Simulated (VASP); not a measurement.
Method: r2SCAN meta-GGA, VASP's PBE PAW potentials (set 64) (plane waves; VASP).

A VASP calculation is set up with these files.

KPOINTS:
```
Automatic
0
G
  7 7 7
```

File POSCAR:
```
SrTe
1
    0.0000000000     3.3890872433     3.3890872433
    3.3890872433     0.0000000000     3.3890872433
    3.3890872433     3.3890872433     0.0000000000
Sr Te
1 1
Direct
  0.0000000000   0.0000000000   0.0000000000
  0.5000000000   0.5000000000   0.5000000000
```

**INCAR**
```
SYSTEM=SrTe
PREC=Accurate; ENCUT=520; LREAL=.FALSE.
LASPH=.TRUE.
EDIFF=1E-7; NELM=100; ALGO=Normal
LMAXMIX=4; LMIXTAU=.TRUE.
ISMEAR=0; SIGMA=0.05
METAGGA=R2SCAN
ISIF=2
LWAVE=.FALSE.; LCHARG=.FALSE.
```

POTCAR, in this order: Sr_sv Te (PBE.64 set). Program: vasp_std.

What VASP printed:

File OUTCAR:
```
 ion  position               nearest neighbor table
   1  0.000  0.000  0.000-   2 3.39   2 3.39   2 3.39   2 3.39   2 3.39   2 3.39
   2  0.500  0.500  0.500-   1 3.39   1 3.39   1 3.39   1 3.39   1 3.39   1 3.39
  LATTYP: Found a face centered cubic cell.
 ALAT       =     6.7781744866
 Subroutine PRICEL returns:
 Original cell was already a primitive cell.
 Subroutine GETGRP returns: Found 48 space group operations
The static configuration has the point symmetry O_h .
The dynamic configuration has the point symmetry O_h .
 Subroutine INISYM returns: Found 48 space group operations
 Subroutine IBZKPT returns following result:
 Found     20 irreducible k-points:

 Following reciprocal coordinates:
            Coordinates               Weight
  0.000000  0.000000  0.000000      1.000000
  0.142857  0.000000  0.000000      8.000000
  0.285714  0.000000  0.000000      8.000000
  0.428571  0.000000  0.000000      8.000000
  0.142857  0.142857  0.000000      6.000000
  0.285714  0.142857  0.000000     24.000000
  0.428571  0.142857  0.000000     24.000000
 -0.428571  0.142857  0.000000     24.000000
 -0.285714  0.142857  0.000000     24.000000
...
```

File OSZICAR:
```
       N       E                     dE             d eps       ncg     rms          rms(c)
DAV:   1     0.360059660974E+02    0.36006E+02   -0.71648E+03   480   0.119E+03
DAV:   2    -0.435883279839E+02   -0.79594E+02   -0.74224E+02   580   0.211E+02
DAV:   3    -0.484391275848E+02   -0.48508E+01   -0.48061E+01   712   0.477E+01
DAV:   4    -0.486753790752E+02   -0.23625E+00   -0.23585E+00   716   0.925E+00
DAV:   5    -0.486785562600E+02   -0.31772E-02   -0.31767E-02   660   0.118E+00    0.120E+01
DAV:   6    -0.445736234659E+02    0.41049E+01   -0.19192E+00   708   0.895E+00    0.833E+00
DAV:   7    -0.452478411522E+02   -0.67422E+00   -0.84315E-01   660   0.920E+00    0.137E+00
DAV:   8    -0.453154375226E+02   -0.67596E-01   -0.61580E-01   588   0.638E+00    0.245E+00
DAV:   9    -0.443180727880E+02    0.99736E+00   -0.21462E-01   480   0.494E+00    0.140E+00
DAV:  10    -0.444441790526E+02   -0.12611E+00   -0.32279E-02   608   0.198E+00    0.373E-01
DAV:  11    -0.445107477137E+02   -0.66569E-01   -0.16034E-01   484   0.426E+00    0.104E+00
DAV:  12    -0.445372600675E+02   -0.26512E-01   -0.26056E-02   480   0.182E+00    0.478E-01
DAV:  13    -0.445748983210E+02   -0.37638E-01   -0.93674E-03   512   0.995E-01    0.398E-01
DAV:  14    -0.445770383493E+02   -0.21400E-02   -0.22738E-04   740   0.116E-01    0.389E-01
DAV:  15    -0.445749530751E+02    0.20853E-02   -0.56434E-04   532   0.273E-01    0.366E-01
DAV:  16    -0.445876832933E+02   -0.12730E-01   -0.27079E-03   488   0.683E-01    0.251E-01
DAV:  17    -0.445891726624E+02   -0.14894E-02   -0.35220E-04   736   0.185E-01    0.326E-01
DAV:  18    -0.445888197712E+02    0.35289E-03   -0.19291E-04   604   0.144E-01    0.166E-01
DAV:  19    -0.445895470944E+02   -0.72732E-03   -0.30968E-04   680   0.155E-01    0.131E-01
DAV:  20    -0.445898635016E+02   -0.31641E-03   -0.95134E-05   620   0.958E-02    0.199E-01
DAV:  21    -0.445903714797E+02   -0.50798E-03   -0.27363E-04   500   0.196E-01    0.136E-01
DAV:  22    -0.445903230247E+02    0.48455E-04   -0.43501E-05   612   0.730E-02    0.607E-02
DAV:  23    -0.445903078313E+02    0.15193E-04   -0.14587E-05   672   0.258E-02    0.779E-02
DAV:  24    -0.445903280706E+02   -0.20239E-04   -0.18046E-05   708   0.315E-02    0.656E-02
DAV:  25    -0.445903452269E+02   -0.17156E-04   -0.74046E-06   616   0.302E-02    0.450E-02
DAV:  26    -0.445903523923E+02   -0.71654E-05   -0.16503E-06   620   0.149E-02    0.359E-02
DAV:  27    -0.445903497735E+02    0.26187E-05   -0.60131E-07   632   0.103E-02    0.294E-02
DAV:  28    -0.445903570083E+02   -0.72348E-05   -0.21019E-06   556   0.141E-02    0.103E-02
DAV:  29    -0.445903584559E+02   -0.14476E-05   -0.69622E-07   596   0.984E-03    0.554E-03
DAV:  30    -0.445903594411E+02   -0.98523E-06   -0.59262E-07   516   0.107E-02    0.147E-03
DAV:  31    -0.445903593794E+02    0.61661E-07   -0.91265E-08   416   0.346E-03
   1 F= -.44590359E+02 E0= -.44590359E+02  d E =-.673611E-13
```

### OUTCAR
```
------------------------ aborting loop because EDIFF is reached ----------------------------------------
  FORCE on cell =-STRESS in cart. coord.  units (eV):
  Direction    XX          YY          ZZ          XY          YZ          ZX
  --------------------------------------------------------------------------------------
  Total       -0.4702178     -0.4702178     -0.4702178     -0.0000000      0.0000000     -0.0000000
  in kB       -9.6767930     -9.6767930     -9.6767930     -0.0000000      0.0000000     -0.0000000
  external PRESSURE =      -9.6767930 kB  Pullay stress =       0.0000000 kB
  volume of cell :       77.85
      direct lattice vectors                 reciprocal lattice vectors
     0.000000000  3.389087243  3.389087243    -0.147532348  0.147532348  0.147532348
     3.389087243  0.000000000  3.389087243     0.147532348 -0.147532348  0.147532348
     3.389087243  3.389087243  0.000000000     0.147532348  0.147532348 -0.147532348
 POSITION                                       TOTAL-FORCE (eV/Angst)
 -----------------------------------------------------------------------------------
      0.00000      0.00000      0.00000         0.000000      0.000000      0.000000
      3.38909      3.38909      3.38909        -0.000000     -0.000000     -0.000000
 -----------------------------------------------------------------------------------
    total drift:                                0.000000      0.000000      0.000000
  FREE ENERGIE OF THE ION-ELECTRON SYSTEM (eV)
  ---------------------------------------------------
  free  energy   TOTEN  =       -44.5903593794 eV

  energy  without entropy=      -44.5903593794  energy(sigma->0) =      -44.59035938
```
(Selected blocks of OUTCAR.)

OUTCAR:
```
 val. band max:        2.2647850189   @ k =   0.0000   0.0000   0.0000

 cond. band min:       4.5381611512   @ k =   0.4286   0.4286   0.0000


 Fermi energy:         2.4994196206

 k-point     1 :       0.0000    0.0000    0.0000
  band No.  band energies     occupation
      1     -33.7712      2.00000
      2     -15.1248      2.00000
      3     -15.1248      2.00000
      4     -15.1248      2.00000
      5      -7.8443      2.00000
      6       2.2648      2.00000
      7       2.2648      2.00000
      8       2.2648      2.00000
      9       5.6304      0.00000
     10       6.0306      0.00000
     11       6.0306      0.00000
     12       6.0306      0.00000

 k-point     2 :       0.1429    0.0000    0.0000
  band No.  band energies     occupation
      1     -33.7706      2.00000
      2     -15.1438      2.00000
      3     -15.1256      2.00000
      4     -15.1256      2.00000
      5      -7.7453      2.00000
      6       1.5280      2.00000
      7       2.0190      2.00000
      8       2.0190      2.00000
      9       5.9065      0.00000
     10       6.2926      0.00000
     11       6.2926      0.00000
     12       6.6624      0.00000

 k-point     3 :       0.2857    0.0000    0.0000
  band No.  band energies     occupation
      1     -33.7692      2.00000
      2     -15.1857      2.00000
      3     -15.1274      2.00000
      4     -15.1274      2.00000
      5      -7.5096      2.00000
      6       0.4074      2.00000
      7       1.5822      2.00000
      8       1.5822      2.00000
      9       6.0491      0.00000
     10       6.9544      0.00000
     11       6.9544      0.00000
     12       8.1328      0.00000

 k-point     4 :       0.4286    0.0000    0.0000
  band No.  band energies     occupation
      1     -33.7681      2.00000
      2     -15.2185      2.00000
      3     -15.1288      2.00000
      4     -15.1288      2.00000
      5      -7.3044      2.00000
      6      -0.2929      2.00000
...
```

Unless said otherwise, spin-orbit coupling is left out, though it shifts the bands of the heavy elements here.

The compound is SrTe in the rock salt structure. This cell is one point of a volume scan, at 1.03 of the reference volume.
